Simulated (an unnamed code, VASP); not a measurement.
## Hf31SiO64: VASP beside the unnamed code

Aim: how closely do two programs agree when they are given the same cell, functional and k mesh? The cell is taken from a series of runs on this material, whose earlier steps may have relaxed, scaled, displaced or heated it; both programs get it as it stands.

Method: plane waves, with VASP 6.6.1 beside it; PBE, in the unnamed code.

## 1. Starting point

The cell holds 96 atoms: 31 Hf, 64 O and 1 Si. Its edges and angles: a = 10.651 Å, b = 10.113 Å, c = 10.177 Å, α = 89.8°, β = 91.1°, γ = 89.9°. It derives from HfO2 (polar orthorhombic (Pca2_1) HfO2 with Si on Hf sites), repeated 2×2×2. Polar orthorhombic (Pca2_1) HfO2 with Si on Hf sites: 96 atoms, 1 of 32 Hf sites given to Si at random, cell and internal coordinates interpolated linearly between the end members (Vegard's rule); (so at first; earlier steps may have moved the atoms), displaced by a Gaussian of 0.02 A. Lattice constants are starting values near those of PBE.

## 2. VASP: single point, PBE

With cell and atoms fixed, the geometry can't cause a difference; cores, projectors, grids and the points listed under the comparison can.

Lines of VASP's logs that name or quote its potential files are left out.

Contents of INCAR:

```
SYSTEM = Hf31SiO64
PREC = Accurate
ENCUT = 600
EDIFF = 1E-06
NELM = 120
ISMEAR = -1
SIGMA = 0.025
LREAL = Auto
ALGO = Normal
GGA = PE
NBANDS = 416
LASPH = .TRUE.
LORBIT = 11
LWAVE = .FALSE.
LCHARG = .FALSE.
ISIF = 2
GGA_COMPAT = .FALSE.
EFERMI = MIDGAP
```

Contents of POSCAR:

```
Hf31SiO64
1.0
   10.6506800000      0.0058700000     -0.0984800000
    0.0056300000     10.1132300000      0.0215100000
   -0.0949300000      0.0216400000     10.1768100000
Hf O Si
31 64 1
Direct
    0.0149400000      0.1358400000      0.1328000000
    0.4861300000      0.3743300000      0.3832300000
    0.2662500000      0.3649900000      0.1348400000
    0.2362000000      0.1306700000      0.3827900000
    0.0190000000      0.1335600000      0.6281600000
    0.4816800000      0.3683700000      0.8803500000
    0.2686300000      0.3664200000      0.6274100000
    0.2335600000      0.1336900000      0.8818700000
    0.0087200000      0.6321000000      0.1319100000
    0.4819100000      0.8675700000      0.3767600000
    0.2614000000      0.8648100000      0.1263800000
    0.2333300000      0.6341100000      0.3818400000
    0.0214200000      0.6325800000      0.6292300000
    0.2770900000      0.8675400000      0.6384000000
    0.2282500000      0.6203500000      0.8917800000
    0.5131600000      0.1331000000      0.1299400000
    0.9822400000      0.3691000000      0.3820500000
    0.7615200000      0.3682600000      0.1289300000
    0.7323000000      0.1315000000      0.3810800000
    0.5157700000      0.1295800000      0.6310800000
    0.9803800000      0.3640000000      0.8784400000
    0.7646600000      0.3646400000      0.6275300000
    0.7313900000      0.1261700000      0.8826000000
    0.5093800000      0.6431600000      0.1159400000
    0.9851300000      0.8655500000      0.3795200000
    0.7633800000      0.8715800000      0.1285700000
    0.7291800000      0.6333900000      0.3739000000
    0.5233100000      0.6393800000      0.6325100000
    0.9840700000      0.8730600000      0.8845200000
    0.7745100000      0.8655100000      0.6257700000
[... 60 atom lines left out ...]
    0.5679200000      0.5270500000      0.8041600000
    0.8662200000      0.7285500000      0.5017400000
    0.6717500000      0.7377200000      0.7300700000
    0.6151600000      0.7694500000      0.4937100000
    0.9098700000      0.7412600000      0.7531100000
    0.4716900000      0.8882900000      0.8874100000
```

Contents of KPOINTS:

```
Automatic mesh
0
Gamma
2 2 2
0 0 0
```

PAW data sets: Hf_pv, O and Si (PBE family, release 64).

On the command line:

```bash
export OMP_NUM_THREADS=3
mpirun -np 1 vasp_std
```

Numbers of over 12 decimals in the logs are rounded to 6 here.

Output:

```text
[banner, memory and clock lines left out]
running    1 mpi-ranks, on    1 nodes
[...]
Offloading initialized ...    1 GPUs detected
[...]
LDA part: xc-table for (Slater+PW92), standard interpolation
 POSCAR, INCAR and KPOINTS ok, starting setup
[...]
entering main loop
       N       E                     dE             d eps       ncg     rms          rms(c)
DAV:   1     0.529993356115E+04    0.52999E+04   -0.42914E+05  6656   0.188E+03
DAV:   2    -0.700096531359E+03   -0.60000E+04   -0.57943E+04  7928   0.475E+02
DAV:   3    -0.112952518017E+04   -0.42943E+03   -0.42679E+03  7616   0.111E+02
DAV:   4    -0.113890630807E+04   -0.93811E+01   -0.93426E+01  7808   0.171E+01
[...]
DAV:  15    -0.965100976371E+03   -0.22542E-04   -0.62960E-05  8936   0.150E-02    0.864E-02
DAV:  16    -0.965100973522E+03    0.28493E-05   -0.75768E-06  7152   0.518E-03    0.288E-02
DAV:  17    -0.965100973313E+03    0.20943E-06   -0.13142E-06  4480   0.226E-03
   1 F= -.96510097E+03 E0= -.96510097E+03  d E =0.000000E+00
```

Hardware: 1 × NVIDIA H100 80GB HBM3 (shared with other runs) with 1 MPI rank × 3 threads of AMD EPYC 7R13 (Zen 3), shared host.

OUTCAR, selected parts (step 2):

```text
  FREE ENERGIE OF THE ION-ELECTRON SYSTEM (eV)
  ---------------------------------------------------
  free  energy   TOTEN  =      -965.1009733127 eV

  energy  without entropy=     -965.1009733127  energy(sigma->0) =     -965.10097331
```

Harder data sets than Hf_pv exist (the GW ones), and pressures, volumes and forces can shift noticeably with them.

## 3. The unnamed code: single point, PBE

The unnamed code runs on its default PAW (the set named soft_2) files.

The same cell, functional, mesh and smearing now go to the unnamed code, which takes its cutoff from its data sets.

Contents of input.yaml:

```yaml
crystal:
  lattice:
    - [10.65068, 0.00587, -0.09848]
    - [0.00563, 10.11323, 0.02151]
    - [-0.09493, 0.02164, 10.17681]
  atoms:
    - { symbol: Hf, position: [0.01494, 0.13584, 0.1328] }
    - { symbol: Hf, position: [0.48613, 0.37433, 0.38323] }
    - { symbol: Hf, position: [0.26625, 0.36499, 0.13484] }
    - { symbol: Hf, position: [0.2362, 0.13067, 0.38279] }
    - { symbol: O, position: [0.17784, 0.03126, 0.05498] }
    - { symbol: O, position: [0.31576, 0.46759, 0.30923] }
    - { symbol: O, position: [0.42279, 0.47263, 0.05082] }
    - { symbol: O, position: [0.06817, 0.03291, 0.3085] }
    - { symbol: O, position: [0.36114, 0.23194, 0.00794] }
    - { symbol: O, position: [0.13777, 0.26663, 0.25613] }
    - { symbol: O, position: [0.11094, 0.26736, 0.00538] }
    - { symbol: O, position: [0.38958, 0.23532, 0.25698] }
    - { symbol: Hf, position: [0.019, 0.13356, 0.62816] }
    - { symbol: Hf, position: [0.48168, 0.36837, 0.88035] }
    - { symbol: Hf, position: [0.26863, 0.36642, 0.62741] }
    - { symbol: Hf, position: [0.23356, 0.13369, 0.88187] }
    - { symbol: O, position: [0.18786, 0.03255, 0.56095] }
    - { symbol: O, position: [0.31905, 0.47239, 0.8011] }
    - { symbol: O, position: [0.43305, 0.46842, 0.5586] }
    - { symbol: O, position: [0.07322, 0.02842, 0.80253] }
    - { symbol: O, position: [0.36533, 0.23199, 0.50645] }
    - { symbol: O, position: [0.13867, 0.26791, 0.75474] }
    - { symbol: O, position: [0.11449, 0.26656, 0.50384] }
    - { symbol: O, position: [0.38792, 0.23083, 0.75714] }
    - { symbol: Hf, position: [0.00872, 0.6321, 0.13191] }
    - { symbol: Hf, position: [0.48191, 0.86757, 0.37676] }
    - { symbol: Hf, position: [0.2614, 0.86481, 0.12638] }
    - { symbol: Hf, position: [0.23333, 0.63411, 0.38184] }
    - { symbol: O, position: [0.17286, 0.52851, 0.06412] }
    - { symbol: O, position: [0.31883, 0.97107, 0.29647] }
[... 60 atom lines left out ...]
    - { symbol: O, position: [0.93599, 0.96859, 0.55289] }
    - { symbol: O, position: [0.56792, 0.52705, 0.80416] }
    - { symbol: O, position: [0.86622, 0.72855, 0.50174] }
    - { symbol: O, position: [0.67175, 0.73772, 0.73007] }
    - { symbol: O, position: [0.61516, 0.76945, 0.49371] }
    - { symbol: O, position: [0.90987, 0.74126, 0.75311] }
kpoints:
  mp_grid: { grid: [2, 2, 2] }
hamiltonian:
  xc: pbe
scf:
  occupations: { method: fermi_dirac, width: 0.025 }
output:
  forces: true
  stress: true
  populations: true
  dos:
    method: { smearing: { sigma: 0.08 } }
    de: 0.05
    projected: { site_lists: { Hf: [Hf], O: [O], Si: [Si] } }
  eigenvalues: true
  write_density: true
  write_potential: true
  volumetric_format: npy
```

On the command line:

```bash
dft run input.yaml --threads 6 --pin off --max-ram 102400MiB --backend cuda --events-out ev --progress --plain --runs-dir out
```

Output:

```text
Engine: dft, x86_64-unknown-linux-gnu
Pseudopotentials: kind: paw
Pseudopotential: Hf, paw, valence charge 26, recommended cutoff 420 eV (normal), Hf.paw
Pseudopotential: O, paw, valence charge 6, recommended cutoff 420 eV (normal), O.paw
Pseudopotential: Si, paw, valence charge 4, recommended cutoff 420 eV (normal), Si.paw
Functional definition: PBE
  parameter kappa = 0.804
  parameter beta = 0.066725
  exchange = pbe_x(kappa = kappa, mu = beta*pi^2/3)
  correlation = pbe_c(beta = beta)
concurrent solve slots: 4 of 6 are kept, ahead of what memory takes: no pass of the eigensolver takes more rounds on 4
device memory: the entry about to start is reckoned to put 20.5 GiB on a device that reports 78.6 GiB free
GPU FFT provider: cuFFT
GPU libraries: cuBLAS 13.8.2, cuFFT 12.4.0, cuSOLVER 12.3.4
Crystal: 96 atoms, lattice volume = 1096.073 Å³
Basis set: ecut = 420 eV, 21379 PW (Γ), exchange–correlation on 144×144×144 points (8 copies of the dense FFT grid, shifted against one another)
Bands: 717, of which v1, the nominal top of the filled ones, is band 597 counted from 1 (596 counted from 0)
Symmetry: 1 space group operations
Space group: P1 (ITA 1), of the structure as read, at distance tolerance 1.0e-4 Å
k-points: 8
Non-local potential: Hf, projectors of the file, l = 0: 3, l = 1: 2, l = 2: 2, l = 3: 3
Non-local potential: O, projectors of the file, l = 0: 2, l = 1: 2, l = 2: 1
Non-local potential: Si, projectors of the file, l = 0: 2, l = 1: 2, l = 2: 2
PAW form: soft (Blöchl's): semilocal exchange-correlation on the pseudo side does not see the compensation charge
PAW one-centre angular grid: Hf, 590 points (default); XC on 64 Gauss nodes
PAW one-centre angular grid: O, 110 points (default); XC on 64 Gauss nodes
PAW one-centre angular grid: Si, 110 points (default); XC on 64 Gauss nodes
Initial density: superposition of atomic densities (neutral atoms: chi_scale 0, normalization atom), corrected by the library's trained network
Initial wavefunctions: pseudopotential atomic-orbital guess
GPU buffer pool allocated for 373248 grid points (all kernels)
GPU transforms: local potential and band sums: pruned to the plane-wave sphere, on 72×72×72
Functional: x = pbe(κ = 0.804, μ = 0.219515), c = pbe(β = 0.066725)
SCF iter   1: F=—  HF=-524481.500304 eV  |F-HF|=—  |Δ(HF+E_count)|=         —  Δρ=3.47e-3  dr2=1.09e-1  ethr=1.77e-3  ⟨swp⟩=5.0  Hψ=17481  notcnv=0  defer=544
preconditioner: auto → Resta (q_TF=auto, 2.767 Å⁻¹)  ε∞=5.4  [insulator: Δε(μ)=4.433 eV  Ē_g=17.916 eV  σ=0.025 eV  W_gap=1.00  n_scr=398 (ndim 8)  ℏωp=37.7 eV  f_vac=0.046  D(μ)=0.00/eV (n_scr^D=0)  ε∞_Penn≈5.4]
SCF iter   2: F=—  HF=-524481.499690 eV  |F-HF|=—  |Δ(HF+E_count)|=   6.14e-4  Δρ=1.65e-3  dr2=1.48e-2  ethr=9.11e-6  ⟨swp⟩=2.0  Hψ=10457  notcnv=0  defer=887
SCF iter   3: F=—  HF=-524481.510100 eV  |F-HF|=—  |Δ(HF+E_count)|=   1.04e-2  Δρ=7.64e-4  dr2=4.81e-3  ethr=1.24e-6  ⟨swp⟩=2.0  Hψ=7911  notcnv=0  defer=887
SCF iter   4: F=—  HF=-524481.517174 eV  |F-HF|=—  |Δ(HF+E_count)|=   7.07e-3  Δρ=1.34e-4  dr2=2.13e-4  ethr=4.03e-7  ⟨swp⟩=2.0  Hψ=8692  notcnv=0  defer=887
SCF iter   5: F=—  HF=-524481.505100 eV  |F-HF|=—  |Δ(HF+E_count)|=   1.21e-2  Δρ=7.57e-5  dr2=5.34e-5  ethr=1.79e-8  ⟨swp⟩=2.0  Hψ=9617  notcnv=0  defer=887
SCF iter   6: F=—  HF=-524481.514321 eV  |F-HF|=—  |Δ(HF+E_count)|=   9.22e-3  Δρ=2.45e-5  dr2=6.10e-6  ethr=4.47e-9  ⟨swp⟩=2.0  Hψ=9625  notcnv=0  defer=887
SCF iter   7: F=—  HF=-524481.514323 eV  |F-HF|=—  |Δ(HF+E_count)|=   1.81e-6  Δρ=1.09e-5  dr2=1.08e-6  ethr=5.11e-10  ⟨swp⟩=2.0  Hψ=9625  notcnv=0  defer=887
SCF iter   8: F=—  HF=-524481.514323 eV  |F-HF|=—  |Δ(HF+E_count)|=   4.23e-7  Δρ=4.95e-6  dr2=2.48e-7  ethr=9.01e-11  ⟨swp⟩=2.0  Hψ=9452  notcnv=0  defer=887
SCF iter   9: F=-524481.514323 eV  HF=-524481.514323 eV  |F-HF|=1.18e-8  |Δ(HF+E_count)|=   5.68e-8  Δρ=1.15e-6  dr2=1.65e-8  ethr=8.38e-12  ⟨swp⟩=16.0  Hψ=61542  notcnv=0
SCF 1 converged in 9 iterations: F = -524481.514323 eV  dr2 = 1.65e-8
  greatest PAW one-centre occupation: 0.999 electrons in one spin orbital (limit 2), on the Hf atom at site 75 (counted from 0), in its partial waves of l = 0
SCF converged after 9 iterations
Free energy (F): -524481.514323 eV
Harris-Foulkes:  -524481.514323 eV  (|F-HF|=1.18e-8)
Internal energy: -524481.514323 eV  (E = F + TS)
E sigma→0 (E₀):  -524481.514323 eV
Fermi energy:    16.323533 eV
--- Per-component energies (eV) ---
  E_band       = 112.664643
  E_kinetic    = 24299.167146
  E_local      = -189050.284194  (includes V_loc(G=0)·N_el)
  E_nonlocal   = -35443.000988
  E_hartree    = 86365.073406
  E_xc         = -14076.363160
  E_vxc        = -14323.747457  (∫ρ·V_xc dr)
  E_paw        = -225367.323796  (= ΣΔE_a)
  E_vpaw       = 41900.233516  (= ΣTr[D̂ρ^β])
  E_aug_tail   = 0.158324  (compensation charges beyond the density's cutoff)
  E_ewald      = -171208.941061
[...]
--- Löwdin populations: 96 sites ---
  site symbol       q [e]
     0     Hf     24.5584
     1     Hf     24.5535
     2     Hf     24.5645
     3     Hf     24.5479
     4      O      6.6771
     5      O      6.6676
     6      O      6.6832
     7      O      6.6746
     8      O      6.6761
     9      O      6.6748
    10      O      6.6784
    11      O      6.6784
    12     Hf     24.5566
    13     Hf     24.5640
    14     Hf     24.5610
    15     Hf     24.5580
    16      O      6.6817
    17      O      6.6692
    18      O      6.6868
    19      O      6.6693
    20      O      6.6724
    21      O      6.6812
    22      O      6.6735
    23      O      6.6817
[...]
88      O      6.6710
    89      O      6.6614
    90      O      6.6713
    91      O      6.6588
    92      O      6.6821
    93      O      6.6005
    94      O      6.6749
    95      O      6.6618
  spilling = 0.002623 (of n_electrons = 1194.000000)
```

The job ended after 11 s (1 × NVIDIA H100 80GB HBM3 with 6 threads of AMD EPYC 7R13 (Zen 3), shared host; peak memory 3 GiB).

## 4. Side by side

Known differences besides the potentials themselves: the data sets hold 1194 valence electrons in the unnamed code (on its default PAW (the set named soft_2) files) and 698 in VASP; the cutoff is 420 eV in the unnamed code and 600 eV in VASP (PREC = Accurate, projectors in real space). Total energies have different zeros and are not compared.

Compared:

```tsv
quantity	unnamed code	VASP	difference
pressure (GPa)	0.02	-3.24	+3.26
gap on the k mesh (eV)	4.380	4.336	+0.044
```

Forces on 7 of the 96 atoms, those with the largest forces and the largest differences (eV/Å; atoms numbered as in POSCAR):

```tsv
atom	unnamed code x, y, z	VASP x, y, z
Hf26	-0.003, 0.001, 0.004	0.074, 0.030, 0.067
Hf28	0.001, -0.005, -0.009	0.102, 0.016, 0.043
O50	-0.003, -0.002, -0.009	-0.033, 0.075, 0.096
O57	0.010, -0.003, 0.003	-0.096, 0.070, -0.058
O63	0.003, 0.004, 0.006	-0.018, -0.063, -0.141
O75	0.005, 0.000, -0.004	0.086, 0.128, -0.066
O86	0.001, 0.004, -0.001	0.041, -0.103, 0.074
```

The forces differ by 37 meV/Å r.m.s., where the r.m.s. force is 0.003 eV/Å in the unnamed code and 0.037 eV/Å in VASP: the atoms lie near their places of rest in the unnamed code, so a percentage would say little (all taken over all components). A gap on the mesh is an upper bound, since the band edges may lie between its points; neither run holds spin-orbit coupling, which can move the band edges of a compound of Hf.

## 5. What came out

```yaml
r_m_s_force_difference_single_point_pbe: 37 meV/Å
difference_in_pressure_single_point_pbe: 3.3 GPa
difference_in_gap_on_the_k_mesh_single_point_pbe: 0.044 eV
```

The difference in pressure is 3.3 GPa (single point, PBE), beyond the 1 GPa picked in this series as the mark of a large difference. The data sets hold unlike numbers of valence electrons (1194 in the unnamed code and 698 in VASP), so part of the differences may come from the potentials. By the marks of this series, far apart in the single point, PBE pair: the r.m.s. force difference, 37 meV/Å and the difference in pressure, 3.3 GPa. What causes the difference of the single point, PBE pair stays open here. Such differences can come from data sets, numerical settings and the points named under the comparisons, not from the functional's error against experiment.

[Lines on the potential files, build, host, timing and source positions are cut from VASP's logs without a mark.]

[Logs are printed without paths, hosts, clocks, repeated set-up lines and the standing remarks that a program may print on its own settings, such as how far it seeks lower states.]

[Hosts, paths, dates, database ids (printed as entryN), source tags and the programs' standing remarks are cut or masked in the printed files.]

[VASP runs that did not converge can be left out without a line of their own.]
